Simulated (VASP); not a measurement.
# Ga2SeS (Pm) in VASP: single point with PBE+D3(BJ)

Aim: the single point of Ga2SeS with PBE+D3(BJ).

Program: VASP 6.6.1. These are calculated values, not measurements. Logs are shortened: lines on timing, memory, paths and dates and some standing lists are left out, and cuts for length are marked.

### Step 1. The cell of the first run

Symmetry: Pm, No. 6, monoclinic system. The conventional cell has a = 6.374 Å, b = 3.685 Å, c = 15.802 Å, α = 90.00°, β = 90.00°, γ = 90.00°. Ga (site symmetry m) has 1 S at 2.35 Å and 1 Ga at 2.44 Å and 2 Se at 2.46 Å within 3.1 Å. Within 3.1 Å of Ga (site symmetry m) lie 2 S at 2.36 Å and 1 Ga at 2.45 Å and 1 Se at 2.47 Å. Within 3.2 Å of Ga (site symmetry m) lie 1 Ga at 2.44 Å and 3 Se at 2.45 Å. Within 3.2 Å of Ga (site symmetry m) lie 1 Ga at 2.44 Å and 3 Se at 2.45 Å. Within 3.1 Å of Ga (site symmetry m) lie 3 S at 2.37 Å and 1 Ga at 2.44 Å. Ga (site symmetry m) has 3 S at 2.37 Å and 1 Ga at 2.44 Å within 3.1 Å. Within 3.1 Å of Ga (site symmetry m) lie 1 S at 2.35 Å and 1 Ga at 2.44 Å and 2 Se at 2.46 Å. Ga (site symmetry m) has 2 S at 2.36 Å and 1 Ga at 2.45 Å and 1 Se at 2.47 Å within 3.1 Å.

### Step 2. Single point, PBE+D3(BJ)

Contents of INCAR:

```
ALGO     = Normal         # electronic algorithm
EDIFF    = 1E-6           # SCF threshold, eV
ENCUT    = 500            # plane-wave cutoff, eV
GGA      = PE             # functional
GGA_COMPAT= False        
ISIF     = 2              # what is computed and relaxed
ISMEAR   = 0              # smearing method
IVDW     = 12             # dispersion correction
LASPH    = True           # aspherical terms in the spheres
LCHARG   = True           # write CHGCAR
LELF     = True           # ELF
LREAL    = False          # projectors in reciprocal space
LVHAR    = True         
LWAVE    = False          # write WAVECAR
NBANDS   = 90             # bands
NELM     = 120            # most SCF steps
PREC     = Accurate       # precision mode
SIGMA    = 0.1            # smearing width, eV
```

Contents of KPOINTS:

```
k-points
0
Gamma
  6 4 2
```

Contents of POSCAR:

```
Ga2SeS
1.0
    3.6854201649      0.0000000000      0.0000000000
    0.0000000000      6.3738851072      0.0001313604
    0.0000000000      0.0003380136     15.8023279384
Ga Se S
8 4 4
Direct
    0.0000000000      0.3395366690      0.3290319088
    0.5000000000      0.8276594512      0.3293409924
    0.5000000000      0.1660720467      0.8228263996
    0.0000000000      0.6667559386      0.8227165703
    0.5000000000      0.1660375413      0.6682752446
    0.0000000000      0.6667407246      0.6681065765
    0.0000000000      0.3396412689      0.1747595882
    0.5000000000      0.8275708352      0.1744233598
    0.0000000000      0.3332581075      0.8995652302
    0.5000000000      0.8325519966      0.8998895131
    0.5000000000      0.1667197450      0.4044938030
    0.5000000000      0.1667518179      0.0989766027
    0.0000000000      0.6674349664      0.3966214504
    0.0000000000      0.6674419897      0.1067354971
    0.0000000000      0.3330531848      0.6023341863
    0.5000000000      0.8327737164      0.6019030770
```

Potentials or basis: VASP PAW PBE potentials, release 64 (Ga_d, Se, S).

Launch:

```sh
cat potpaw_PBE.64/Ga_d/POTCAR potpaw_PBE.64/Se/POTCAR potpaw_PBE.64/S/POTCAR > POTCAR
mpirun -np 1 vasp_std > vasp.out
```

OUTCAR:

```text
EDIFF = 1E-6
   ENCUT = 500
   GGA = PE
   ISIF = 2
   ISMEAR = 0
   IVDW = 12
   LASPH = True
   LREAL = False
   NELM = 120
   PREC = Accurate
 IVDW          = 12

 ion  position               nearest neighbor table
   1  0.000  0.340  0.329-  13 2.35   7 2.44  11 2.46  11 2.46
   2  0.500  0.828  0.329-  13 2.36  13 2.36   8 2.45  11 2.47
   3  0.500  0.166  0.823-   5 2.44   9 2.45   9 2.45  10 2.45
   4  0.000  0.667  0.823-   6 2.44   9 2.45  10 2.45  10 2.45
   5  0.500  0.166  0.668-  16 2.37  15 2.37  15 2.37   3 2.44
   6  0.000  0.667  0.668-  15 2.37  16 2.37  16 2.37   4 2.44
   7  0.000  0.340  0.175-  14 2.35   1 2.44  12 2.46  12 2.46
   8  0.500  0.828  0.174-  14 2.36  14 2.36   2 2.45  12 2.47
   9  0.000  0.333  0.900-   4 2.45   3 2.45   3 2.45
  10  0.500  0.833  0.900-   4 2.45   4 2.45   3 2.45
  11  0.500  0.167  0.404-   1 2.46   1 2.46   2 2.47
  12  0.500  0.167  0.099-   7 2.46   7 2.46   8 2.47
  13  0.000  0.667  0.397-   1 2.35   2 2.36   2 2.36
  14  0.000  0.667  0.107-   7 2.35   8 2.36   8 2.36
  15  0.000  0.333  0.602-   6 2.37   5 2.37   5 2.37
  16  0.500  0.833  0.602-   6 2.37   6 2.37   5 2.37

  LATTYP: Found a simple monoclinic cell.
 ALAT       =     6.3738851086
 B/A-ratio  =     0.5782062435
 C/A-ratio  =     2.4792301199
 COS(beta)  =    -0.0000419993

  Lattice vectors:

 A1 = (   0.0000000000,   6.3738851072,   0.0001313604)
 A2 = (   3.6854201649,   0.0000000000,   0.0000000000)
 A3 = (   0.0000000000,  -0.0003380136, -15.8023279384)

Analysis of symmetry for initial positions (statically):
=====================================================================
 Subroutine PRICEL returns:
 Original cell was already a primitive cell.

 Routine SETGRP: Setting up the symmetry group for a
 simple monoclinic supercell.

 Subroutine GETGRP returns: Found  2 space group operations
 (whereof  2 operations were pure point group operations)
 out of a pool of  4 trial point group operations.

The static configuration has the point symmetry C_1h.

Analysis of symmetry for dynamics (positions and initial velocities):
=====================================================================
 Subroutine PRICEL returns:
 Original cell was already a primitive cell.

 Routine SETGRP: Setting up the symmetry group for a
 simple monoclinic supercell.

 Subroutine GETGRP returns: Found  2 space group operations
 (whereof  2 operations were pure point group operations)
 out of a pool of  4 trial point group operations.

The dynamic configuration has the point symmetry C_1h.

 Subroutine INISYM returns: Found  2 space group operations
 (whereof  2 operations are pure point group operations),
 and found     1 'primitive' translations

----------------------------------------------------------------------------------------

                                     Primitive cell

  volume of cell :     371.2037

  direct lattice vectors                    reciprocal lattice vectors
     3.685420165  0.000000000  0.000000000     0.271339482  0.000000000  0.000000000
     0.000000000  6.373885107  0.000131360     0.000000000  0.156890183 -0.000003356
     0.000000000  0.000338014 15.802327938     0.000000000 -0.000001304  0.063281815

  length of vectors
     3.685420165  6.373885109 15.802327942     0.271339482  0.156890183  0.063281815

  position of ions in fractional coordinates (direct lattice)
     0.000000000  0.339536669  0.329031909
     0.500000000  0.827659451  0.329340992
     0.500000000  0.166072047  0.822826400
     0.000000000  0.666755939  0.822716570
     0.500000000  0.166037541  0.668275245
     0.000000000  0.666740725  0.668106577
[... 8 lines left out ...]
     0.000000000  0.333053185  0.602334186
     0.500000000  0.832773716  0.601903077

  ion indices of the primitive-cell ions
   primitive index   ion index
                 1           1
                 2           2
                 3           3
                 4           4
                 5           5
                 6           6
[... 8 lines left out ...]
                15          15
                16          16

----------------------------------------------------------------------------------------

 KPOINTS: k-points

Automatic generation of k-mesh.
 Grid dimensions read from file:
 generate k-points for:    6    4    2

 Generating k-lattice:

  Cartesian coordinates                     Fractional coordinates (reciprocal lattice)
     0.045223247  0.000000000  0.000000000     0.166666667  0.000000000  0.000000000
     0.000000000  0.039222546 -0.000000839     0.000000000  0.250000000  0.000000000
     0.000000000 -0.000000652  0.031640908     0.000000000 -0.000000000  0.500000000

  Length of vectors
     0.045223247  0.039222546  0.031640908

  Shift w.r.t. Gamma in fractional coordinates (k-lattice)
     0.000000000  0.000000000  0.000000000

 Subroutine IBZKPT returns following result:
 ===========================================

 Found     24 irreducible k-points:

 Following reciprocal coordinates:
            Coordinates               Weight
  0.000000  0.000000  0.000000      1.000000
  0.166667  0.000000  0.000000      2.000000
  0.333333  0.000000  0.000000      2.000000
  0.500000  0.000000  0.000000      1.000000
  0.000000  0.250000  0.000000      2.000000
  0.166667  0.250000  0.000000      4.000000
[... 16 lines left out ...]
  0.333333  0.500000  0.500000      2.000000
  0.500000  0.500000  0.500000      1.000000
   k-points           NKPTS =     24   k-points in BZ     NKDIM =     24   number of bands    NBANDS=     90
   number of dos      NEDOS =    301   number of ions     NIONS =     16
   total plane-waves  NPLWV = 161280
   dimension x,y,z NGX =    28 NGY =   48 NGZ =  120
   dimension x,y,z NGXF=    56 NGYF=   96 NGZF=  240
   ions per type =               8   4   4
   NGX,Y,Z   is equivalent  to a cutoff of  12.63, 12.52, 12.62 a.u.
   NGXF,Y,Z  is equivalent  to a cutoff of  25.26, 25.04, 25.25 a.u.
 SYSTEM =  unknown system
   PREC   = accura    normal or accurate (medium, high low for compatibility)
   ISTART =      0    job   : 0-new  1-cont  2-samecut
   ICHARG =      2    charge: 1-file 2-atom 10-const
   ISPIN  =      1    spin polarized calculation?
   LNONCOLLINEAR =      F non collinear calculations
   LSORBIT =      F    spin-orbit coupling
   LASPH  =      T    aspherical Exc in radial PAW
   ENCUT  =  500.0 eV  36.75 Ry    6.06 a.u.   6.72 11.62 28.81*2*pi/ulx,y,z
   NELM   =    120;   NELMIN=  2; NELMDL= -5     # of ELM steps
   EDIFF  = 0.1E-05   stopping-criterion for ELM
   LREAL  =      F    real-space projection
   EDIFFG = 0.1E-04   stopping-criterion for IOM
   NSW    =      0    number of steps for IOM
   IBRION =     -1    ionic relax: 0-MD 1-quasi-New 2-CG
   NFREE  =      0    steps in history (QN), initial steepest desc. (CG)
   ISIF   =      2    stress and relaxation
   ISYM   =      2    0-nonsym 1-usesym 2-fastsym
   POTIM  = 0.5000    time-step for ionic-motion
   TEBEG  =    0.0;   TEEND  =   0.0 temperature during run
   PSTRESS=    0.0 pullay stress
   NELECT =     152.0000    total number of electrons
   NUPDOWN=      -1.0000    fix difference up-down
   EMIN   =  10.00;   EMAX   =-10.00  energy-range for DOS
   EFERMI =   0.00;   METHOD = LEGACY
   ISMEAR =     0;   SIGMA  =   0.10  broadening in eV -4-tet -1-fermi 0-gaus
   EFERMI_NEDOS =   21; number of points for ismear=-14 and -15
   IALGO  =     38    algorithm
   IMIX   =      4    mixing-type and parameters
     AMIX     =   0.40;   BMIX     =  1.00
     AMIX_MAG =   1.60;   BMIX_MAG =  1.00
  volume/ion in A,a.u.               =      23.20       156.56
  Fermi-wavevector in a.u.,A,eV,Ry     =   1.215678  2.297298 20.107686  1.477873
  Thomas-Fermi vector in A             =   2.351057
   LORBIT       =      0    0 simple, 1 ext, 2 COOP (PROOUT), +10 PAW based schemes
   GGA     = PE    functional components
   LHFCALC =     F    Hartree Fock is set to
   AEXX    =    0.0000 exact exchange contribution
   IVDW    =    12    specifies the selected vdW correction
   LEPSILON=     F    determine dielectric tensor
   LRPA    =     F    only Hartree local field effects (RPA)
 non-spin polarized calculation
 Gauss-broadening in eV      SIGMA  =   0.10
  energy-cutoff  :      500.00
  volume of cell :      371.20
 maximum number of plane-waves:      9488
 NGX is ok and might be reduce to    28
   NGX = 13   NGY = 23   NGZ = 57

 number of electron     151.9999938 magnetization

 Free energy of the ion-electron system (eV)
  ---------------------------------------------------
  ext. energy  EPLUGINS =         0.00000000
  ---------------------------------------------------
  free energy    TOTEN  =       -63.33465038 eV

  energy without entropy =      -63.33465038  energy(sigma->0) =      -63.33465038

 E-fermi :   4.0428     XC(G=0):  -9.3235

 val. band max:        3.5639597903   @ k =   0.0000   0.0000   0.0000
 cond. band min:       4.7950908199   @ k =   0.0000   0.0000   0.0000
 fundamental gap:      1.2311310296
 Fermi energy:         4.0427833323

 k-point     1 :       0.0000    0.0000    0.0000
  band No.  band energies     occupation
      1     -11.6589      2.00000
      2     -11.5944      2.00000
      3     -11.5173      2.00000
      4     -11.5159      2.00000
      5     -11.4813      2.00000
      6     -11.4565      2.00000
[... 80 lines left out ...]
     87       7.5335      0.00000
     88       7.6893      0.00000

 k-point     2 :       0.1667    0.0000    0.0000
  band No.  band energies     occupation
      1     -11.6575      2.00000
      2     -11.5937      2.00000
      3     -11.5408      2.00000
      4     -11.5197      2.00000
      5     -11.4862      2.00000
      6     -11.4559      2.00000
[... 1991 lines left out ...]
     87       7.7857      0.00000
     88       7.8630      0.00000

 k-point    24 :       0.5000    0.5000    0.5000
  band No.  band energies     occupation
      1     -11.6597      2.00000
      2     -11.6579      2.00000
      3     -11.6214      2.00000
      4     -11.5562      2.00000
      5     -11.5481      2.00000
      6     -11.4730      2.00000
[... 80 lines left out ...]
     87       7.3604      0.00000
     88       7.4031      0.00000
 [bands above 88 left out]

------------------------ aborting loop because EDIFF is reached ----------------------------------------

 Edisp (eV)   -4.47356

 E8    (eV) :    -1.9152

  FORCE on cell =-STRESS in cart. coord.  units (eV):
  Direction    XX          YY          ZZ          XY          YZ          ZX
  --------------------------------------------------------------------------------------
  -------------------------------------------------------------------------------------
  Total      -0.00613    -0.03139     0.18950     0.00000    -0.00132     0.00000
  in kB      -0.02645    -0.13547     0.81790     0.00000    -0.00570     0.00000
  external pressure =        0.22 kB  Pullay stress =        0.00 kB

 VOLUME and BASIS-vectors are now :
 -----------------------------------------------------------------------------
  energy-cutoff  :      500.00
  volume of cell :      371.20
      direct lattice vectors                 reciprocal lattice vectors
     3.685420165  0.000000000  0.000000000     0.271339482  0.000000000  0.000000000
     0.000000000  6.373885107  0.000131360     0.000000000  0.156890183 -0.000003356
     0.000000000  0.000338014 15.802327938     0.000000000 -0.000001304  0.063281815

 POSITION                                       TOTAL-FORCE (eV/Angst)
 -----------------------------------------------------------------------------------
      0.00000      2.16428      5.19951         0.000000      0.022082     -0.002408
      1.84271      5.27552      5.20446         0.000000     -0.010472     -0.005896
      1.84271      1.05880     13.00259         0.000000     -0.004638      0.000847
      0.00000      4.25010     13.00092         0.000000      0.002696     -0.008673
      1.84271      1.05853     10.56033         0.000000     -0.001939     -0.000247
      0.00000      4.24995     10.55773         0.000000     -0.000785      0.003164
[... 8 lines left out ...]
      0.00000      2.12305      9.51833         0.000000      0.002454     -0.039978
      1.84271      5.30821      9.51158         0.000000      0.000370     -0.049548
 -----------------------------------------------------------------------------------
    total drift:                                0.000000      0.000353      0.000759

  FREE ENERGIE OF THE ION-ELECTRON SYSTEM (eV)
  ---------------------------------------------------
  free  energy   TOTEN  =       -67.8082121654 eV

  energy  without entropy=      -67.8082121654  energy(sigma->0) =      -67.80821217
```

Wall time 32 min (1 thread of Intel Xeon 8259CL, shared host); peak memory 0.75 GiB.

What came out:

```
Free energy                : -67.8082 eV
Pressure                   : 0.0 GPa
Largest force              : 0.074 eV/Å
Band gap on the k mesh     : 1.23 eV
Dispersion energy per atom : -0.280 eV
```

Forces on the atoms (eV/Å):
```
Ga   0.000  0.022 -0.002
Ga   0.000 -0.010 -0.006
Ga   0.000 -0.005  0.001
Ga   0.000  0.003 -0.009
Ga   0.000 -0.002  0.000
Ga   0.000 -0.001  0.003
Ga   0.000  0.022 -0.007
Ga   0.000 -0.010 -0.004
Se   0.000  0.003  0.032
Se   0.000 -0.001  0.046
Se   0.000  0.002  0.074
Se   0.000  0.002 -0.055
S    0.000 -0.014  0.022
S    0.000 -0.014 -0.005
S    0.000  0.002 -0.040
S    0.000  0.000 -0.050
```

Stress tensor (GPa, compression positive):
```
 0.00  0.00  0.00
 0.00 -0.01  0.00
 0.00  0.00  0.08
```

Levels at points of the mesh, in eV from the valence-band top:
```csv
k point,band 73,band 74,band 75,band 76,band 77,band 78,band 79,band 80
"(0.00, 0.00, 0.00)",-1.19,-0.87,-0.86,0.00,1.23,1.36,1.48,1.89
"(0.50, 0.00, 0.00)",-1.86,-1.80,-1.43,-1.37,2.12,2.24,2.54,2.59
"(0.00, 0.50, 0.00)",-1.09,-1.00,-0.72,-0.59,2.01,2.12,2.38,2.43
"(0.50, 0.50, 0.00)",-2.19,-2.16,-1.75,-1.71,1.35,1.37,1.52,1.52
"(0.00, 0.00, 0.50)",-0.87,-0.86,-0.78,-0.76,1.54,1.61,1.64,1.77
"(0.50, 0.00, 0.50)",-1.68,-1.63,-1.63,-1.59,2.27,2.35,2.35,2.46
"(0.00, 0.50, 0.50)",-0.84,-0.80,-0.79,-0.72,2.12,2.21,2.22,2.37
"(0.50, 0.50, 0.50)",-2.04,-1.99,-1.99,-1.97,1.54,1.56,1.67,1.68
```

A k mesh can miss the band edges.
